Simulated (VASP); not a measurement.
# Na2Nb2Se3 (a cell with a defect) in VASP: notebook, part 2 of 2

VASP 6.6.1.

**3. Single point, PBE**

Input file INCAR:

```
ALGO = Fast
EDIFF = 1E-6
ENCUT = 520
GGA = PE
ISIF = 2
ISMEAR = 0
LASPH = T
LCHARG = F
LREAL = F
LWAVE = F
NBANDS = 38
NELM = 60
PREC = Accurate
SIGMA = 0.1
```

Input file KPOINTS:

```
k-points
0
Gamma
  5 5 1
```

Input file POSCAR:

```
Na2Nb2Se3
1.0
    1.6873910000      2.9246560000     -0.0075540000
   -1.6907630000      2.9266030000     -0.0105160000
    0.0130940000     -0.0461200000     14.9466560000
Se Nb Na
3 2 2
Direct
    0.3407762101      0.3508621261      0.1404453203
    0.3757263239      0.3394617428      0.3626193054
    0.7028598119      0.6548565924      0.8626069855
    0.0187392938      0.0146813012      0.2509611478
    0.0100822519      0.9641617522      0.7515133342
    0.9853320635      0.0528263228      0.0062880767
    0.9953310302      0.0094991281      0.5052048179
```

Potentials or basis: VASP PAW PBE potentials, release 64 (Se, Nb_sv, Na_pv).

The run is started by

```bash
$ cat potpaw_PBE.64/Se/POTCAR potpaw_PBE.64/Nb_sv/POTCAR potpaw_PBE.64/Na_pv/POTCAR > POTCAR
$ mpirun -np 1 vasp_std > vasp.out
```

OUTCAR:

```text
EDIFF = 1E-6
   ENCUT = 520
   GGA = PE
   ISIF = 2
   ISMEAR = 0
   LASPH = T
   LREAL = F
   NELM = 60
   PREC = Accurate

 ion  position               nearest neighbor table
   1  0.341  0.351  0.140-   4 2.54   4 2.55   4 2.58   6 2.76   6 2.76
   2  0.376  0.339  0.363-   4 2.52   4 2.59   4 2.59
   3  0.703  0.655  0.863-   5 2.46   5 2.61   5 2.62   6 2.79
   4  0.019  0.015  0.251-   2 2.52   1 2.54   1 2.55   1 2.58   2 2.59   2 2.59
   5  0.010  0.964  0.752-   3 2.46   3 2.61   3 2.62
   6  0.985  0.053  0.006-   1 2.76   1 2.76   3 2.79
   7  0.995  0.009  0.505-

  LATTYP: Found a triclinic cell.
 ALAT       =     3.3765304927
 B/A-ratio  =     1.0004813719
 C/A-ratio  =     4.7437942016
 COS(alpha) =     0.0012152741
 COS(beta)  =     0.3121391085
 COS(gamma) =     0.4992396266

  Lattice vectors:

 A1 = (  -1.6873910000,  -2.9246560000,   0.0075540000)
 A2 = (  -3.3781540000,   0.0019470000,  -0.0029620000)
 A3 = (  -0.0097220000,  -5.8051390000, -14.9285860000)

Analysis of symmetry for initial positions (statically):
=====================================================================
 Subroutine PRICEL returns:
 Original cell was already a primitive cell.

 Routine SETGRP: Setting up the symmetry group for a
 triclinic supercell.

 Subroutine GETGRP returns: Found  1 space group operations
 (whereof  1 operations were pure point group operations)
 out of a pool of  2 trial point group operations.

The static configuration has the point symmetry C_1 .

Analysis of symmetry for dynamics (positions and initial velocities):
=====================================================================
 Subroutine PRICEL returns:
 Original cell was already a primitive cell.

 Routine SETGRP: Setting up the symmetry group for a
 triclinic supercell.

 Subroutine GETGRP returns: Found  1 space group operations
[... 124 lines left out ...]
  Thomas-Fermi vector in A             =   2.334656
   LORBIT       =      0    0 simple, 1 ext, 2 COOP (PROOUT), +10 PAW based schemes
   GGA     = PE    functional components
   LHFCALC =     F    Hartree Fock is set to
   AEXX    =    0.0000 exact exchange contribution
   IVDW    =     0    specifies the selected vdW correction
   LEPSILON=     F    determine dielectric tensor
   LRPA    =     F    only Hartree local field effects (RPA)
 non-spin polarized calculation
 RMM-DIIS sequential band-by-band and
 Gauss-broadening in eV      SIGMA  =   0.10
  energy-cutoff  :      520.00
  volume of cell :      147.72
 maximum number of plane-waves:      3993
 NGX is ok and might be reduce to    28
   NGX = 13   NGY = 13   NGZ = 55

 number of electron      58.0000001 magnetization

 Free energy of the ion-electron system (eV)
  ---------------------------------------------------
  ext. energy  EPLUGINS =         0.00000000
  ---------------------------------------------------
  free energy    TOTEN  =       -37.51819218 eV

  energy without entropy =      -37.51439911  energy(sigma->0) =      -37.51629564

 E-fermi :   5.7996     XC(G=0):  -9.8469

 val. band max:        5.6707089269   @ k =  -0.4000   0.2000  -0.0000
 cond. band min:       5.9004501636   @ k =   0.2000   0.2000   0.0000
 fundamental gap:      0.2297412367
 Fermi energy:         5.7996362759

 k-point     1 :       0.0000    0.0000    0.0000
  band No.  band energies     occupation
      1     -49.4810      2.00000
      2     -49.4370      2.00000
      3     -25.6606      2.00000
      4     -25.6456      2.00000
      5     -25.3876      2.00000
      6     -25.3857      2.00000
[... 522 lines left out ...]
     37       9.2453      0.00000
     38      10.2273      0.00000

------------------------ aborting loop because EDIFF is reached ----------------------------------------

  FORCE on cell =-STRESS in cart. coord.  units (eV):
  Direction    XX          YY          ZZ          XY          YZ          ZX
  --------------------------------------------------------------------------------------
  -------------------------------------------------------------------------------------
  Total        4.8465657      5.8472923      3.4654452      0.2097285     -2.1072445     -0.8623575
  in kB       52.5661889     63.4201388     37.5864603      2.2747303    -22.8553209     -9.3531894
  external PRESSURE =      51.1909293 kB  Pullay stress =       0.0000000 kB

 VOLUME and BASIS-vectors are now :
 -----------------------------------------------------------------------------
  energy-cutoff  :      520.00
  volume of cell :      147.72
      direct lattice vectors                 reciprocal lattice vectors
     1.687391000  2.924656000 -0.007554000     0.296118024  0.171074868  0.000268462
    -1.690763000  2.926603000 -0.010516000    -0.295921946  0.170735282  0.000786070
     0.013094000 -0.046120000 14.946656000    -0.000058544  0.000206585  0.066905286

 POSITION                                       TOTAL-FORCE (eV/Angst)
 -----------------------------------------------------------------------------------
     -0.01636      2.01701      2.09292         0.098934      0.152205     -0.383170
      0.06480      2.07562      5.41354        -0.569686     -0.378833      0.482226
      0.09009      3.93234     12.88089        -0.168249     -0.917905      0.142347
      0.01008      0.08620      3.75073         0.288275      0.181361      0.251879
     -1.60332      2.81655     11.22240         0.029358      0.958584     -0.805911
      1.57341      3.03607      0.08599         0.248339     -0.099193     -0.285967
      1.67007      2.91550      7.54350         0.073029      0.103782      0.598595
 -----------------------------------------------------------------------------------
    total drift:                                0.000051     -0.000190      0.008398

  FREE ENERGIE OF THE ION-ELECTRON SYSTEM (eV)
  ---------------------------------------------------
  free  energy   TOTEN  =       -37.5181921797 eV

  energy  without entropy=      -37.5143991090  energy(sigma->0) =      -37.51629564
```

Wall time 2.3 min (1 thread of AMD EPYC 9R45 (Zen 5), shared host); peak memory 0.28 GiB.

What came out:

```
Free energy            : -37.5182 eV
Pressure               : 5.1 GPa
Largest force          : 1.253 eV/Å
Band gap on the k mesh : 0.23 eV, indirect (least direct gap 0.66 eV)
```

Forces in eV/Å, atoms in the order of the input:
```
Se   0.099  0.152 -0.383
Se  -0.570 -0.379  0.482
Se  -0.168 -0.918  0.142
Nb   0.288  0.181  0.252
Nb   0.029  0.959 -0.806
Na   0.248 -0.099 -0.286
Na   0.073  0.104  0.599
```

Levels at points of the mesh, in eV from the valence-band top:
| k point | band 26 | band 27 | band 28 | band 29 | band 30 | band 31 | band 32 | band 33 |
| --- | --- | --- | --- | --- | --- | --- | --- | --- |
| (0.00, 0.00, 0.00) | -1.62 | -1.49 | -0.70 | -0.27 | 0.69 | 1.02 | 2.11 | 2.27 |

Caveat: the k mesh is coarse (spacing up to 0.43 Å⁻¹), so the values aren't converged. Expect the measured gap to be larger: semilocal functionals such as PBE lack the derivative discontinuity.

**4. Single point, PBE**

Input file INCAR:

```
  PREC = Accurate
  ENCUT = 520
  EDIFF = 1E-7
  ISMEAR = 0
  SIGMA = 0.1
  LREAL = False
  LASPH = True
  NELM = 60
  ALGO = Fast
  ISIF = 2
  LWAVE = False
  LCHARG = False
  GGA = PE
  NBANDS = 38
```

Input file KPOINTS:

```
Automatic mesh
0
Gamma
  5 5 1
```

Input file POSCAR:

```
Na2Nb2Se3
1.0
    1.6873910000      2.9246560000     -0.0075540000
   -1.6907630000      2.9266030000     -0.0105160000
    0.0130940000     -0.0461200000     14.9466560000
Se Nb Na
3 2 2
Direct
    0.3377572187      0.3566696928      0.1400968990
    0.3688221562      0.3349559247      0.3635938018
    0.6915393207      0.6567916121      0.8638101866
    0.0232753806      0.0154446092      0.2506877952
    0.0165256714      0.9649873328      0.7494737045
    0.9863257600      0.0574153722      0.0069937707
    0.9993317813      0.0146458071      0.5109313393
```

The run is started by

```bash
$ cat potpaw_PBE.64/Se/POTCAR potpaw_PBE.64/Nb_sv/POTCAR potpaw_PBE.64/Na_pv/POTCAR > POTCAR
$ mpirun -np 1 vasp_std > vasp.out
```

Wall time 3.1 min (1 thread of AMD EPYC 9R45 (Zen 5), shared host); peak memory 0.28 GiB.

Results (log left out):

* Free energy: -37.6147 eV
* Pressure: 3.9 GPa
* Largest force: 0.711 eV/Å
* Band gap on the k mesh: 0.28 eV, indirect (least direct gap 0.68 eV)

Forces on the atoms (eV/Å):
```
Se   0.280  0.239 -0.337
Se  -0.400  0.067  0.349
Se  -0.018 -0.454 -0.546
Nb  -0.033 -0.290  0.531
Nb  -0.121  0.517 -0.115
Na   0.246 -0.137 -0.290
Na   0.046  0.060  0.408
```

Stress tensor (GPa, compression positive):
```
 4.45  0.15 -0.74
 0.15  5.44 -1.07
-0.74 -1.07  1.88
```

Levels at points of the mesh, in eV from the valence-band top:
```csv
k point,band 26,band 27,band 28,band 29,band 30,band 31,band 32,band 33
"(0.00, 0.00, 0.00)",-1.44,-1.31,-0.73,-0.24,0.76,0.99,2.22,2.39
```

Caveat: the k mesh is coarse (spacing up to 0.43 Å⁻¹), so the values aren't converged. PBE gaps usually lie below the measured ones, often by a third to a half.

**5. Molecular dynamics, PBE**

Input file INCAR:

```
SYSTEM = Na2Nb2Se3
PREC     = Accurate       ! precision mode
ENCUT    = 520            ! plane-wave cutoff, eV
EDIFF    = 1E-5           ! SCF threshold, eV
ISMEAR   = 0              ! smearing method
SIGMA    = 0.1            ! smearing width, eV
LREAL    = .False.        ! projectors in reciprocal space
LASPH    = .True.         ! aspherical terms in the spheres
NELM     = 100            ! most SCF steps
ALGO     = Normal         ! electronic algorithm
ISIF     = 2              ! what is computed and relaxed
LWAVE    = .False.        ! write WAVECAR
LCHARG   = .False.        ! write CHGCAR
GGA      = PE             ! functional
NBANDS   = 38             ! bands
IBRION   = 0              ! ionic algorithm
NSW      = 40             ! ionic steps
POTIM    = 0.5            ! step
TEBEG    = 100.0        
TEEND    = 100.0        
ISYM     = 0            
NELMIN   = 4            
RANDOM_SEED= 953130 0 0   
MDALGO   = 3            
LANGEVIN_GAMMA= 10 10 10
```

Input file KPOINTS:

```
Automatic mesh
0
Gamma
  5 5 1
  0 0 0
```

Input file POSCAR:

```
Na2Nb2Se3
1.0
    1.6873910000      2.9246560000     -0.0075540000
   -1.6907630000      2.9266030000     -0.0105160000
    0.0130940000     -0.0461200000     14.9466560000
Se Nb Na
3 2 2
Direct
    0.3452530000      0.3446670000      0.1406130000
    0.3795020000      0.3530320000      0.3611950000
    0.7105130000      0.6518310000      0.8614180000
    0.0081320000      0.0171620000      0.2524980000
    0.0040980000      0.9645600000      0.7536650000
    0.9990440000      0.0291230000      0.0033340000
    0.9939360000      0.0020110000      0.4983840000
```

The run is started by

```bash
$ cat potpaw_PBE.64/Se/POTCAR potpaw_PBE.64/Nb_sv/POTCAR potpaw_PBE.64/Na_pv/POTCAR > POTCAR
$ mpirun -np 1 vasp_std > vasp.out
```

It took 10 min on 1 thread of AMD EPYC 9R45 (Zen 5), shared host; peak memory 0.36 GiB.

Step by step:
| step | potential energy change (eV) | largest force (eV/Å) | pressure (GPa) | volume (Å³) | temperature (K) |
| --- | --- | --- | --- | --- | --- |
| 1 | 0.0000 | 2.0911 | 6.68 | 147.72 | 115 |
| 2 | -0.0007 | 2.0931 | 6.68 | 147.72 | 119 |
| 3 | -0.0017 | 2.0970 | 6.69 | 147.72 | 121 |
| 4 | -0.0028 | 2.0969 | 6.70 | 147.72 | 118 |
| 5 | -0.0041 | 2.0975 | 6.70 | 147.72 | 119 |
| 6 | -0.0057 | 2.0954 | 6.70 | 147.72 | 120 |
| 7 | -0.0074 | 2.0920 | 6.70 | 147.72 | 116 |
| 8 | -0.0092 | 2.0891 | 6.70 | 147.72 | 111 |
| 9 | -0.0113 | 2.0862 | 6.70 | 147.72 | 110 |
| 10 | -0.0132 | 2.0831 | 6.70 | 147.72 | 114 |
| 11 | -0.0157 | 2.0805 | 6.70 | 147.72 | 121 |
| 12 | -0.0186 | 2.0747 | 6.69 | 147.72 | 131 |
| 13 | -0.0221 | 2.0664 | 6.69 | 147.72 | 137 |
| 14 | -0.0261 | 2.0541 | 6.67 | 147.72 | 140 |
| 15 | -0.0303 | 2.0408 | 6.66 | 147.72 | 149 |
| 16 | -0.0351 | 2.0254 | 6.64 | 147.72 | 154 |
| 17 | -0.0401 | 2.0095 | 6.61 | 147.72 | 158 |
| 18 | -0.0454 | 1.9915 | 6.59 | 147.72 | 166 |
| 19 | -0.0509 | 1.9726 | 6.57 | 147.72 | 178 |
| 20 | -0.0565 | 1.9537 | 6.54 | 147.72 | 191 |
| 21 | -0.0625 | 1.9315 | 6.51 | 147.72 | 201 |
| 22 | -0.0685 | 1.9084 | 6.48 | 147.72 | 204 |
| 23 | -0.0748 | 1.8859 | 6.45 | 147.72 | 211 |
| 24 | -0.0811 | 1.8612 | 6.41 | 147.72 | 213 |
| 25 | -0.0875 | 1.8363 | 6.38 | 147.72 | 216 |
| 26 | -0.0937 | 1.8104 | 6.35 | 147.72 | 233 |
| 27 | -0.1002 | 1.7818 | 6.31 | 147.72 | 244 |
| 28 | -0.1068 | 1.7516 | 6.27 | 147.72 | 252 |
| 29 | -0.1137 | 1.7193 | 6.23 | 147.72 | 262 |
| 30 | -0.1204 | 1.6876 | 6.19 | 147.72 | 265 |
| 31 | -0.1270 | 1.6549 | 6.15 | 147.72 | 271 |
| 32 | -0.1337 | 1.6213 | 6.11 | 147.72 | 284 |
| 33 | -0.1404 | 1.5855 | 6.07 | 147.72 | 291 |
| 34 | -0.1470 | 1.5498 | 6.03 | 147.72 | 290 |
| 35 | -0.1533 | 1.5155 | 5.98 | 147.72 | 290 |
| 36 | -0.1597 | 1.4817 | 5.94 | 147.72 | 291 |
| 37 | -0.1659 | 1.4477 | 5.90 | 147.72 | 295 |
| 38 | -0.1721 | 1.4141 | 5.85 | 147.72 | 298 |
| 39 | -0.1782 | 1.3817 | 5.81 | 147.72 | 298 |
| 40 | -0.1842 | 1.3479 | 5.76 | 147.72 | 299 |

Caveat: the k mesh is coarse (spacing up to 0.43 Å⁻¹), so the values aren't converged.
